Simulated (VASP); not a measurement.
Input:

```yaml
crystal:
  lattice:
    - [0.00000, 2.73300, 2.69480]
    - [2.79725, 0.00000, 2.69480]
    - [2.79725, 2.73300, 0.00000]
  atoms:
    - { symbol: Ca, position: [0.00000, 0.00000, 0.00000] }
    - { symbol: F, position: [0.25000, 0.25000, 0.25000] }
    - { symbol: F, position: [0.74212, 0.75788, 0.75788] }
```

Method: PBE GGA, VASP's PBE PAW potentials (set 64) (plane waves; VASP). Settings: 520 eV cut-off, 6×6×6 Γ-centred mesh, Gaussian smearing of 0.050 eV, potentials Ca_sv F.

Estimate the energy per atom (σ→0), pressure, largest force.

| Item | Result |
|---|---|
| energy per atom (σ→0) | -5774 meV/atom |
| pressure | 1.57 GPa |
| largest force | 0.184 eV/Å |

The compound is CaF2 in the fluorite structure. The cell was not relaxed at this level, atoms are displaced from their ideal sites.
